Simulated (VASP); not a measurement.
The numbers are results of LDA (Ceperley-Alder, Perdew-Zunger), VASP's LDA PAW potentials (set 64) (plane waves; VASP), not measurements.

The input files of a VASP run:

### INCAR
```
ALGO  =  Normal
EDIFF  =  1E-8
EDIFFG  =  -0.001
ENCUT  =  520
IBRION  =  1
ISIF  =  2
ISMEAR  =  0
ISPIN  =  2
LASPH  =  .TRUE.
LCHARG  =  .FALSE.
LORBIT  =  10
LREAL  =  .FALSE.
LWAVE  =  .FALSE.
NELM  =  100
NSW  =  30
PREC  =  Accurate
SIGMA  =  0.05
SYSTEM  =  O
```

**KPOINTS**
```
Regular mesh
0
G
9 9 9
```

File POSCAR:
```
O
1.0
  1.5663443337   0.9043294564   3.4415935031
 -1.5663443337   0.9043294564   3.4415935031
  0.0000000000  -1.8086589128   3.4415935031
O
2
direct
  0.9407786172   0.9407786172   0.9407786172
  0.0592213828   0.0592213828   0.0592213828
```

POTCAR, in this order: O (LDA.64 set). Program: vasp_std. The INCAR's line for the spin-polarised start is left out here.

The resulting files:

**OSZICAR**
```
       N       E                     dE             d eps       ncg     rms          rms(c)
DAV:   1     0.396450581271E+02    0.39645E+02   -0.59430E+03  3788   0.934E+02
DAV:   2    -0.890710599805E+01   -0.48552E+02   -0.46926E+02  4874   0.192E+02
DAV:   3    -0.106512530418E+02   -0.17441E+01   -0.16893E+01  4584   0.354E+01
DAV:   4    -0.106585653203E+02   -0.73123E-02   -0.73084E-02  4002   0.253E+00
DAV:   5    -0.106586036758E+02   -0.38355E-04   -0.38355E-04  4427   0.167E-01    0.620E+00
DAV:   6    -0.106298729145E+02    0.28731E-01   -0.56368E-01  4108   0.739E+00    0.277E+00
DAV:   7    -0.105873356159E+02    0.42537E-01   -0.15352E-01  3947   0.405E+00    0.149E+00
DAV:   8    -0.105953411974E+02   -0.80056E-02   -0.30384E-02  3977   0.182E+00    0.412E-01
DAV:   9    -0.105957557530E+02   -0.41456E-03   -0.20513E-03  3889   0.463E-01    0.196E-01
DAV:  10    -0.105959319633E+02   -0.17621E-03   -0.24125E-04  4085   0.181E-01    0.754E-02
DAV:  11    -0.105959874656E+02   -0.55502E-04   -0.31944E-05  4041   0.650E-02    0.167E-02
DAV:  12    -0.105959888513E+02   -0.13857E-05   -0.45906E-06  4047   0.217E-02    0.938E-03
DAV:  13    -0.105959903696E+02   -0.15184E-05   -0.10530E-06  4053   0.104E-02    0.266E-03
DAV:  14    -0.105959904733E+02   -0.10364E-06   -0.75163E-08  3945   0.255E-03    0.125E-03
DAV:  15    -0.105959905151E+02   -0.41873E-07   -0.44531E-08  3860   0.185E-03    0.421E-04
DAV:  16    -0.105959905175E+02   -0.23269E-08   -0.17706E-09  2074   0.388E-04
   1 F= -.10595991E+02 E0= -.10595991E+02  d E =-.105960E+02  mag=     2.0000
```

**OUTCAR**
```
------------------------ aborting loop because EDIFF is reached ----------------------------------------
  FORCE on cell =-STRESS in cart. coord.  units (eV):
  Direction    XX          YY          ZZ          XY          YZ          ZX
  --------------------------------------------------------------------------------------
  Total       -0.0065226     -0.0065226      0.0115530      0.0000000      0.0000000      0.0000000
  in kB       -0.3572783     -0.3572784      0.6328191      0.0000000      0.0000000      0.0000000
  external PRESSURE =      -0.0272459 kB  Pullay stress =       0.0000000 kB
  volume of cell :       29.25
      direct lattice vectors                 reciprocal lattice vectors
     1.566344334  0.904329456  3.441593503     0.319214613  0.184298615  0.096854359
    -1.566344334  0.904329456  3.441593503    -0.319214613  0.184298615  0.096854359
     0.000000000 -1.808658913  3.441593503     0.000000000 -0.368597231  0.096854359
 POSITION                                       TOTAL-FORCE (eV/Angst)
 -----------------------------------------------------------------------------------
      0.00000      0.00000      9.71333         0.000000      0.000000      0.000252
      0.00000      0.00000      0.61145         0.000000     -0.000000     -0.000252
 -----------------------------------------------------------------------------------
    total drift:                                0.000000     -0.000000      0.000000
  FREE ENERGIE OF THE ION-ELECTRON SYSTEM (eV)
  ---------------------------------------------------
  free  energy   TOTEN  =       -10.5959905175 eV

  energy  without entropy=      -10.5959905175  energy(sigma->0) =      -10.59599052

 total charge

# of ion       s       p       d       tot
------------------------------------------
    1        1.603   3.282   0.000   4.885
    2        1.603   3.282   0.000   4.885
--------------------------------------------------
tot          3.206   6.564   0.000   9.770

 magnetization (x)

# of ion       s       p       d       tot
------------------------------------------
    1        0.009   0.798   0.000   0.807
    2        0.009   0.798   0.000   0.807
--------------------------------------------------
tot          0.018   1.596   0.000   1.614

 reached required accuracy - stopping structural energy minimisation
```
(Selected blocks of OUTCAR.)

The run has a spin-polarised start. Other spin orders were not tried in this run.

The structure comes from a computed database's O entry (R-3m); how it stands against other phases isn't given here. It was relaxed first, which changed the volume by -19 %. The start is the result of an earlier pass.
